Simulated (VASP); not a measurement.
All values below come from PBEsol GGA, VASP's PBE PAW potentials (set 64) (plane waves; VASP 6.6.1).

Gaps are without spin-orbit coupling.

**Question.** Order these relaxed crystals by band gap, smallest first: InSe, C2/m (12); HgI2, Cmc2_1 (36); Bi2Te3, R-3m (166); SnS2, P-3m1 (164).

**Answer.** Bi2Te3, R-3m (166) (0.21 eV), InSe, C2/m (12) (0.67 eV), SnS2, P-3m1 (164) (1.43 eV), HgI2, Cmc2_1 (36) (1.72 eV)
